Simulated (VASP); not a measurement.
# InGa3As4 (an interface model) in VASP: further runs

The runs below take InGa3As4 (an interface model) through single point, with PBEsol.

All numbers are computed with VASP 6.6.1; they aren't measurements. Logs are shortened: lines on timing, memory, paths and dates and some standing lists are left out, and cuts for length are marked.

## Step 1: The cell of the first run

The cell holds layers of an interface, 8 atoms: a = 4.296 Å, b = 4.296 Å, c = 12.825 Å, α = 90.00°, β = 90.00°, γ = 120.00°.

## Step 2: Single point, PBEsol, collinear spin

Contents of INCAR:

```
SYSTEM = InGa3As4
PREC = Accurate ; ENCUT = 400
EDIFF = 1E-6 ; ISMEAR = -1
SIGMA = 0.05 ; LREAL = .FALSE.
LASPH = .TRUE. ; NELM = 200
ALGO = Normal ; ISIF = 2
LWAVE = .FALSE. ; LCHARG = .FALSE.
ISPIN = 2 ; MAGMOM = 0.5 0.5 0.5 0.5 0.5 0.5 0.5 0.5
LORBIT = 11 ; GGA = PS
NELECT = 70.0 ; NBANDS = 50
GGA_COMPAT = .FALSE.
```

Contents of KPOINTS:

```
Automatic mesh
0
G
  4 4 1
  0 0 0
```

Contents of POSCAR:

```
InGa3As4
1.0
    4.2959930000      0.0000000000      0.0000000000
   -2.1479970000      3.7204400000      0.0000000000
    0.0000000000      0.0000000000     12.8248310000
Ga In As
3 1 4
Direct
    0.3318860000      0.6708190000      0.0034980000
    0.3279170000      0.6556950000      0.4824000000
    0.6635830000      0.3298070000      0.2405310000
    0.6684110000      0.3349600000      0.7287010000
    0.3386290000      0.6711160000      0.1813970000
    0.3300940000      0.6532200000      0.6651260000
    0.6656980000      0.3320330000      0.4231580000
    0.6621230000      0.3338610000      0.9320070000
```

Potentials or basis: VASP PAW PBE potentials, release 64 (Ga_d, In_d, As).

Command:

```bash
cat potpaw_PBE.64/Ga_d/POTCAR potpaw_PBE.64/In_d/POTCAR potpaw_PBE.64/As/POTCAR > POTCAR
mpirun -np 1 vasp_std > vasp.out
```

OUTCAR:

```text
SYSTEM = InGa3As4
   PREC = Accurate
   ENCUT = 400
   EDIFF = 1E-6
   ISMEAR = -1
   LREAL = .FALSE.
   LASPH = .TRUE.
   NELM = 200
   ISIF = 2
   ISPIN = 2
   LORBIT = 11
   GGA = PS
   NELECT = 70.0

 ion  position               nearest neighbor table
   1  0.332  0.671  0.003-   5 2.28   8 2.63   8 2.65   8 2.66
   2  0.328  0.656  0.482-   6 2.34   7 2.58   7 2.58   7 2.63
   3  0.664  0.330  0.241-   7 2.34   5 2.57   5 2.59   5 2.62
   4  0.668  0.335  0.729-   6 2.58   6 2.59   8 2.61   6 2.66
   5  0.339  0.671  0.181-   1 2.28   3 2.57   3 2.59   3 2.62
   6  0.330  0.653  0.665-   2 2.34   4 2.58   4 2.59   4 2.66
   7  0.666  0.332  0.423-   3 2.34   2 2.58   2 2.58   2 2.63
   8  0.662  0.334  0.932-   4 2.61   1 2.63   1 2.65   1 2.66

  LATTYP: Found a hexagonal cell.
 ALAT       =     4.2959930000
 C/A-ratio  =     2.9853007209

  Lattice vectors:

 A1 = (   4.2959930000,   0.0000000000,   0.0000000000)
 A2 = (  -2.1479970000,   3.7204400000,   0.0000000000)
 A3 = (   0.0000000000,   0.0000000000,  12.8248310000)

Analysis of symmetry for initial positions (statically):
=====================================================================
 Subroutine PRICEL returns:
 Original cell was already a primitive cell.

 Routine SETGRP: Setting up the symmetry group for a
 hexagonal supercell.

 Subroutine GETGRP returns: Found  1 space group operations
 (whereof  1 operations were pure point group operations)
 out of a pool of 24 trial point group operations.

The static configuration has the point symmetry C_1 .

Analysis of symmetry for dynamics (positions and initial velocities):
=====================================================================
 Subroutine PRICEL returns:
 Original cell was already a primitive cell.

 Routine SETGRP: Setting up the symmetry group for a
 hexagonal supercell.

 Subroutine GETGRP returns: Found  1 space group operations
 (whereof  1 operations were pure point group operations)
 out of a pool of 24 trial point group operations.

The dynamic configuration has the point symmetry C_1 .

Analysis of structural, dynamic, and magnetic symmetry:
=====================================================================
 Subroutine PRICEL returns:
 Original cell was already a primitive cell.

 Routine SETGRP: Setting up the symmetry group for a
 hexagonal supercell.

 Subroutine GETGRP returns: Found  1 space group operations
 (whereof  1 operations were pure point group operations)
 out of a pool of 24 trial point group operations.

The overall configuration has the point symmetry C_1 .

 Subroutine INISYM returns: Found  1 space group operations
 (whereof  1 operations are pure point group operations),
[... 139 lines left out ...]

  energy without entropy =      -39.92171486  energy(sigma->0) =      -39.93850185

 E-fermi :   2.3021     XC(G=0):  -9.0924

 val. band max:        2.2852909293   @ k =   0.0000   0.0000   0.0000
 cond. band min:       2.3451549361   @ k =   0.0000   0.0000   0.0000
 fundamental gap:      0.0598640068
 Fermi energy:         2.3020680168

 spin component 1

 k-point     1 :       0.0000    0.0000    0.0000
  band No.  band energies     occupation
      1     -11.5704      1.00000
      2     -11.5389      1.00000
      3     -11.5038      1.00000
      4     -11.4653      1.00000
      5     -11.4634      1.00000
      6     -11.4570      1.00000
[... 489 lines left out ...]
     46       8.8332      0.00000
     47       9.2492      0.00000
 Fermi energy:         2.3020680168

 spin component 2

 k-point     1 :       0.0000    0.0000    0.0000
  band No.  band energies     occupation
      1     -11.5704      1.00000
      2     -11.5390      1.00000
      3     -11.5039      1.00000
      4     -11.4654      1.00000
      5     -11.4635      1.00000
      6     -11.4571      1.00000
[... 489 lines left out ...]
     46       8.8330      0.00000
     47       9.2490      0.00000
 [bands above 47 left out]

------------------------ aborting loop because EDIFF is reached ----------------------------------------

  FORCE on cell =-STRESS in cart. coord.  units (eV):
  Direction    XX          YY          ZZ          XY          YZ          ZX
  --------------------------------------------------------------------------------------
  -------------------------------------------------------------------------------------
  Total      -23.8311790    -24.7936573     -7.9870641     -0.2402403     -0.1414098      0.1318868
  in kB     -186.2715766   -193.7945926    -62.4292663     -1.8777896     -1.1053006      1.0308666
  external PRESSURE =    -147.4984785 kB  Pullay stress =       0.0000000 kB

 VOLUME and BASIS-vectors are now :
 -----------------------------------------------------------------------------
  energy-cutoff  :      400.00
  volume of cell :      204.98
      direct lattice vectors                 reciprocal lattice vectors
     4.295993000  0.000000000  0.000000000     0.232775053  0.134392738  0.000000000
    -2.147997000  3.720440000  0.000000000     0.000000000  0.268785412  0.000000000
     0.000000000  0.000000000 12.824831000     0.000000000  0.000000000  0.077973737

 POSITION                                       TOTAL-FORCE (eV/Angst)
 -----------------------------------------------------------------------------------
     -0.01514      2.49574      0.04486        -0.024715     -0.031042     -1.564500
      0.00030      2.43947      6.18670        -0.008386      0.115039     -0.654223
      2.14232      1.22703      3.08477         0.047505      0.103276     -0.608312
      2.15200      1.24620      9.34547         0.079315     -0.323719      0.536968
      0.01319      2.49685      2.32639        -0.050915     -0.123220      1.193051
      0.01497      2.43027      8.53013        -0.090508      0.350160      0.222934
      2.14663      1.23531      5.42693         0.016486     -0.108710      0.582178
      2.12734      1.24211     11.95283         0.031218      0.018215      0.291904
 -----------------------------------------------------------------------------------
    total drift:                               -0.000160     -0.000009     -0.002631

  FREE ENERGIE OF THE ION-ELECTRON SYSTEM (eV)
  ---------------------------------------------------
  free  energy   TOTEN  =       -39.9552888258 eV

  energy  without entropy=      -39.9217148645  energy(sigma->0) =      -39.93850185

 total charge

# of ion       s       p       d       tot
------------------------------------------
    1        0.890   0.643   9.968  11.501
    2        0.876   0.650   9.971  11.498
    3        0.876   0.650   9.972  11.497
    4        0.829   0.669   9.874  11.372
    5        1.233   1.432   0.026   2.691
    6        1.228   1.478   0.026   2.732
    7        1.232   1.418   0.025   2.674
    8        1.245   1.349   0.018   2.612
--------------------------------------------------
tot          8.409   8.288  39.879  56.576

 magnetization (x)

# of ion       s       p       d       tot
------------------------------------------
    1       -0.000   0.000   0.000   0.000
    2        0.000  -0.000  -0.000  -0.000
    3       -0.000   0.000  -0.000   0.000
    4       -0.000  -0.000  -0.000  -0.000
    5        0.000   0.000   0.000   0.000
    6        0.000  -0.000  -0.000  -0.000
    7        0.000  -0.000   0.000  -0.000
    8        0.000   0.000   0.000   0.000
--------------------------------------------------
tot          0.000  -0.000  -0.000  -0.000
```

OSZICAR:

```text
N       E                     dE             d eps       ncg     rms          rms(c)
DAV:   1     0.552993499905E+03    0.55299E+03   -0.26557E+04  2132   0.154E+03
DAV:   2     0.532800882144E+02   -0.49971E+03   -0.47624E+03  2088   0.449E+02
DAV:   3    -0.345078160776E+02   -0.87788E+02   -0.85597E+02  2398   0.157E+02
DAV:   4    -0.396799723049E+02   -0.51722E+01   -0.51284E+01  2508   0.384E+01
DAV:   5    -0.398315614492E+02   -0.15159E+00   -0.15141E+00  2552   0.703E+00    0.918E+00
DAV:   6    -0.395862584359E+02    0.24530E+00   -0.15836E+00  2636   0.130E+01    0.431E+00
DAV:   7    -0.397811331315E+02   -0.19487E+00   -0.39427E-01  2592   0.436E+00    0.240E+00
DAV:   8    -0.398880013912E+02   -0.10687E+00   -0.15790E-01  2356   0.264E+00    0.994E-01
DAV:   9    -0.399260185576E+02   -0.38017E-01   -0.57414E-02  2480   0.204E+00    0.585E-01
DAV:  10    -0.399475605622E+02   -0.21542E-01   -0.24209E-02  2374   0.957E-01    0.315E-01
DAV:  11    -0.399530421673E+02   -0.54816E-02   -0.59783E-03  2392   0.637E-01    0.171E-01
DAV:  12    -0.399548661374E+02   -0.18240E-02   -0.15492E-03  2390   0.367E-01    0.794E-02
DAV:  13    -0.399552472159E+02   -0.38108E-03   -0.52460E-04  2824   0.145E-01    0.252E-02
DAV:  14    -0.399552851223E+02   -0.37906E-04   -0.77785E-05  2472   0.731E-02    0.144E-02
DAV:  15    -0.399552884220E+02   -0.32997E-05   -0.11018E-05  2912   0.333E-02    0.111E-02
DAV:  16    -0.399552888258E+02   -0.40384E-06   -0.15073E-06  1550   0.105E-02
   1 F= -.39955289E+02 E0= -.39938502E+02  d E =-.335740E-01  mag=    -0.0000
```

It took 82 s on 1 thread of Intel Xeon 6975P-C (Granite Rapids), shared host; peak memory 0.34 GiB.

Results:

| Quantity | Value |
| --- | --- |
| Free energy | -39.9553 eV |
| Largest force | 1.565 eV/Å |
| Net moment | 0.00 μB per cell |
| Valence electrons inside the program's atomic spheres | Ga 11.50; In 11.37; As 2.69, 2.73, 2.67, 2.61 |

Forces in eV/Å, atoms in the order of the input:
```
Ga  -0.025 -0.031 -1.565
Ga  -0.008  0.115 -0.654
Ga   0.048  0.103 -0.608
In   0.079 -0.324  0.537
As  -0.051 -0.123  1.193
As  -0.091  0.350  0.223
As   0.016 -0.109  0.582
As   0.031  0.018  0.292
```

Caveat: the k points lie up to 0.49 Å⁻¹ apart, too coarse for converged energies and pressures of a metal; the cell carries a net charge on a neutralising background, which shifts energy and pressure; the cell is charged against a uniform background, so pressure and absolute levels hang on convention; the PAW data sets were made with another functional, which shifts forces and pressure a little; spin-orbit coupling is left out, which moves the levels of the heavy elements.

## Step 3: Single point, PBEsol, collinear spin

Contents of INCAR:

```
SYSTEM = InGa3As4
ALGO = Normal ; EDIFF = 1E-6
ENCUT = 400 ; GGA = PS
GGA_COMPAT = .False. ; ISIF = 2
ISMEAR = -1 ; ISPIN = 2
LASPH = .True. ; LCHARG = .False.
LORBIT = 11 ; LREAL = .False.
LWAVE = .False. ; MAGMOM = 0.125 0.125 0.125 0.125 0.125 0.125 0.125 0.125
NBANDS = 50 ; NELM = 200
PREC = Accurate ; SIGMA = 0.05
```

Contents of KPOINTS:

```
k-points
0
Gamma
  4 4 1
  0 0 0
```

POSCAR is that of step 2.

Potentials or basis: VASP PAW PBE potentials, release 64 (Ga_d, In_d, As).

Command:

```bash
cat potpaw_PBE.64/Ga_d/POTCAR potpaw_PBE.64/In_d/POTCAR potpaw_PBE.64/As/POTCAR > POTCAR
mpirun -np 1 vasp_std > vasp.out
```

It took 78 s on 1 thread of Intel Xeon 6975P-C (Granite Rapids), shared host; peak memory 0.34 GiB.

The run converged. Its results:

```yaml
Free_energy: -34.4365 eV
Pressure: -1.5 GPa
Largest_force: 2.206 eV/Å
Band_gap_on_the_k_mesh: 0.13 eV
Net_moment: 0.00 μB per cell
Valence_electrons_inside_the_program's_atomic_spheres: Ga 11.60; In 11.49; As 2.80, 2.85, 2.79, 2.73
```

Forces in eV/Å, atoms in the order of the input:
```
Ga  -0.028 -0.032 -2.205
Ga  -0.010  0.154 -1.126
Ga   0.082  0.139 -1.019
In   0.093 -0.394  0.313
As  -0.072 -0.149  1.649
As  -0.099  0.410  0.574
As   0.004 -0.160  1.043
As   0.029  0.033  0.771
```

Stress tensor (GPa, compression positive):
```
-5.35 -0.13  0.11
-0.13 -6.00 -0.11
 0.11 -0.11  6.89
```

Levels at points of the mesh, in eV from the valence-band top:
Spin up:
```csv
k point,band 33,band 34,band 35,band 36,band 37,band 38,band 39,band 40
"(0.00, 0.00, 0.00)",-0.55,-0.29,-0.12,0.00,0.13,0.14,0.85,1.20
"(0.50, 0.00, 0.00)",-1.75,-1.66,-1.45,-0.72,0.98,1.32,1.53,2.37
"(0.00, 0.50, 0.00)",-1.76,-1.68,-1.45,-0.72,0.97,1.32,1.52,2.34
"(0.50, 0.50, 0.00)",-1.72,-1.65,-1.43,-0.70,1.01,1.29,1.53,2.41
```
Spin down:
```csv
k point,band 34,band 35,band 36,band 37,band 38,band 39
"(0.00, 0.00, 0.00)",-0.29,-0.12,0.00,0.13,0.14,0.85
"(0.50, 0.00, 0.00)",-1.66,-1.45,-0.72,0.98,1.32,1.53
"(0.00, 0.50, 0.00)",-1.68,-1.45,-0.72,0.97,1.32,1.52
"(0.50, 0.50, 0.00)",-1.65,-1.43,-0.70,1.01,1.29,1.53
```

Caveat: the k points lie up to 0.49 Å⁻¹ apart; the PAW data sets were made with another functional, which shifts forces and pressure a little; spin-orbit coupling is left out, which moves the levels of the heavy elements.
